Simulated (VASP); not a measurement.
Calculation: PBE GGA, VASP's PBE PAW potentials (set 64) (plane waves; VASP 6.6.1).

A VASP calculation is set up with these files.

**INCAR**
```
GGA=PE
NSW=60   # most ionic steps
ISIF=3
LMAXMIX=4   # l cut-off of mixed one-centre charges
ENCUT=480
NELM=100   # most electronic steps
PREC=Accurate
LREAL=.FALSE.
SYSTEM=GaAs
LASPH=.TRUE.   # aspherical one-centre terms
IBRION=2
ALGO=Normal
ISMEAR=0   # Gaussian
LCHARG=.FALSE.
SIGMA=0.05   # width (eV)
EDIFFG=-0.01   # ionic stop
EDIFF=1E-6
LWAVE=.FALSE.
```

**KPOINTS**
```
Automatic mesh
0
Gamma
7 7 7
0 0 0
```

### POSCAR
```
GaAs
1.0
  0.0000000000   2.8805526053   2.8805526053
  2.8805526053   0.0000000000   2.8805526053
  2.8805526053   2.8805526053   0.0000000000
Ga As
1 1
Direct
  0.0000000000   0.0000000000   0.0000000000
  0.2500000000   0.2500000000   0.2500000000
```

POTCAR, in this order: Ga As (PBE.64 set). Program: vasp_std.

The run wrote:

### OSZICAR
```
       N       E                     dE             d eps       ncg     rms          rms(c)
DAV:   1     0.168738773523E+02    0.16874E+02   -0.34604E+03   320   0.795E+02
DAV:   2    -0.780027346985E+01   -0.24674E+02   -0.23975E+02   472   0.960E+01
DAV:   3    -0.843580903496E+01   -0.63554E+00   -0.63554E+00   368   0.186E+01
DAV:   4    -0.843768526397E+01   -0.18762E-02   -0.18762E-02   496   0.117E+00
DAV:   5    -0.843768642882E+01   -0.11649E-05   -0.11650E-05   360   0.211E-02    0.359E+00
DAV:   6    -0.830501251835E+01    0.13267E+00   -0.27195E-01   360   0.238E+00    0.211E+00
DAV:   7    -0.827763717017E+01    0.27375E-01   -0.12482E-01   416   0.184E+00    0.585E-01
DAV:   8    -0.827734096179E+01    0.29621E-03   -0.10315E-02   368   0.609E-01    0.905E-02
DAV:   9    -0.827760983568E+01   -0.26887E-03   -0.50936E-04   464   0.172E-01    0.527E-02
DAV:  10    -0.827771321318E+01   -0.10338E-03   -0.14733E-04   368   0.887E-02    0.105E-02
DAV:  11    -0.827771663805E+01   -0.34249E-05   -0.12299E-05   488   0.181E-02    0.593E-03
DAV:  12    -0.827771738022E+01   -0.74217E-06   -0.22106E-06   336   0.101E-02
   1 F= -.82777174E+01 E0= -.82777049E+01  d E =-.827772E+01
```

File OUTCAR:
```
------------------------ aborting loop because EDIFF is reached ----------------------------------------
  FORCE on cell =-STRESS in cart. coord.  units (eV):
  Direction    XX          YY          ZZ          XY          YZ          ZX
  --------------------------------------------------------------------------------------
  Total       -0.0030443     -0.0030443     -0.0030443      0.0000000     -0.0000000      0.0000000
  in kB       -0.1020321     -0.1020321     -0.1020321      0.0000000     -0.0000000      0.0000000
  external PRESSURE =      -0.1020321 kB  Pullay stress =       0.0000000 kB
  volume of cell :       47.80
      direct lattice vectors                 reciprocal lattice vectors
     0.000000000  2.880552605  2.880552605    -0.173577806  0.173577806  0.173577806
     2.880552605  0.000000000  2.880552605     0.173577806 -0.173577806  0.173577806
     2.880552605  2.880552605  0.000000000     0.173577806  0.173577806 -0.173577806
  FREE ENERGIE OF THE ION-ELECTRON SYSTEM (eV)
  ---------------------------------------------------
  free  energy   TOTEN  =        -8.2777173802 eV

  energy  without entropy=       -8.2776924872  energy(sigma->0) =       -8.27770493

 reached required accuracy - stopping structural energy minimisation
```
(Selected blocks of OUTCAR.)

The compound is GaAs in the zinc blende structure. It was relaxed first, which changed the volume by +6 %. The start is the result of an earlier pass.
